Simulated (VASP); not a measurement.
Computed with PBE GGA, VASP's PBE PAW potentials (set 64) (plane waves; VASP 6.6.1).

A VASP calculation is set up with these files.

**INCAR**
```
LMAXMIX = 4
ISIF = 2
ISMEAR = -1   ! Fermi-Dirac
LASPH = .TRUE.   ! aspherical one-centre terms
NELM = 100   ! most electronic steps
GGA = PE   ! PBE
SIGMA = 0.02   ! width (eV)
EDIFF = 1E-6
PREC = Accurate
ENCUT = 300   ! plane-wave cut-off (eV)
LREAL = .FALSE.   ! projection in real space or not
SYSTEM = Br
ALGO = Normal
LWAVE = .FALSE.
LCHARG = .FALSE.
```

### POSCAR
```
Br
17.8201920
  0.1284403670  -0.1912270642   0.0000000000
  0.1284403670   0.1912270642   0.0000000000
  0.0000000000   0.0000000000   0.5000000000
Br
4
Cart
  0.2211743119   0.0000000000   0.4445000000
  0.1641467890   0.0000000000   0.1945000000
  0.0927339450   0.0000000000   0.3055000000
  0.0357064220  -0.0000000000   0.0555000000
```

KPOINTS:
```
Automatic mesh
0
Gamma
5 5 2
0 0 0
```

POTCAR, in this order: Br (PBE.64 set). Program: vasp_std.

The run wrote:

OSZICAR:
```
       N       E                     dE             d eps       ncg     rms          rms(c)
DAV:   1     0.150421306813E+03    0.15042E+03   -0.86710E+03   648   0.831E+02
DAV:   2     0.326325226551E+01   -0.14716E+03   -0.14486E+03   954   0.185E+02
DAV:   3    -0.676701860835E+01   -0.10030E+02   -0.10011E+02   724   0.585E+01
DAV:   4    -0.686045319508E+01   -0.93435E-01   -0.93396E-01   842   0.665E+00
DAV:   5    -0.686102064648E+01   -0.56745E-03   -0.56737E-03   724   0.525E-01    0.979E+00
DAV:   6    -0.654709103444E+01    0.31393E+00   -0.22692E-01   708   0.288E+00    0.645E+00
DAV:   7    -0.644004446624E+01    0.10705E+00   -0.49958E-01   682   0.423E+00    0.610E-01
DAV:   8    -0.643147707146E+01    0.85674E-02   -0.54096E-02   686   0.143E+00    0.292E-01
DAV:   9    -0.643155008613E+01   -0.73015E-04   -0.94055E-04   738   0.218E-01    0.812E-02
DAV:  10    -0.643165089847E+01   -0.10081E-03   -0.14238E-04   792   0.830E-02    0.750E-02
DAV:  11    -0.643165247310E+01   -0.15746E-05   -0.29652E-05   704   0.332E-02    0.104E-02
DAV:  12    -0.643165310780E+01   -0.63469E-06   -0.41326E-06   720   0.125E-02
   1 F= -.64316531E+01 E0= -.64316531E+01  d E =-.145059E-11
```

File OUTCAR:
```
------------------------ aborting loop because EDIFF is reached ----------------------------------------
  FORCE on cell =-STRESS in cart. coord.  units (eV):
  Direction    XX          YY          ZZ          XY          YZ          ZX
  --------------------------------------------------------------------------------------
  Total       -0.2680816      0.9469793     -0.5992104      0.0000000      0.0000000      0.0000000
  in kB       -3.0902206     10.9159879     -6.9071983      0.0000000      0.0000000      0.0000000
  external PRESSURE =       0.3061897 kB  Pullay stress =       0.0000000 kB
  volume of cell :      138.99
      direct lattice vectors                 reciprocal lattice vectors
     2.288832000 -3.407703000  0.000000000     0.218452031 -0.146726402  0.000000000
     2.288832000  3.407703000  0.000000000     0.218452031  0.146726402  0.000000000
     0.000000000  0.000000000  8.910096000     0.000000000  0.000000000  0.112232236
 POSITION                                       TOTAL-FORCE (eV/Angst)
 -----------------------------------------------------------------------------------
      3.94137      0.00000      7.92108         0.037582      0.000000     -0.147595
      2.92513      0.00000      3.46603        -0.037582      0.000000     -0.147595
      1.65254      0.00000      5.44407         0.037582      0.000000      0.147595
      0.63630      0.00000      0.98902        -0.037582      0.000000      0.147595
 -----------------------------------------------------------------------------------
    total drift:                               -0.000000     -0.000000     -0.000000
  FREE ENERGIE OF THE ION-ELECTRON SYSTEM (eV)
  ---------------------------------------------------
  free  energy   TOTEN  =        -6.4316531078 eV

  energy  without entropy=       -6.4316531078  energy(sigma->0) =       -6.43165311
```
(Selected blocks of OUTCAR.)

The structure is a typed Br crystal. The cell was not relaxed at this level.
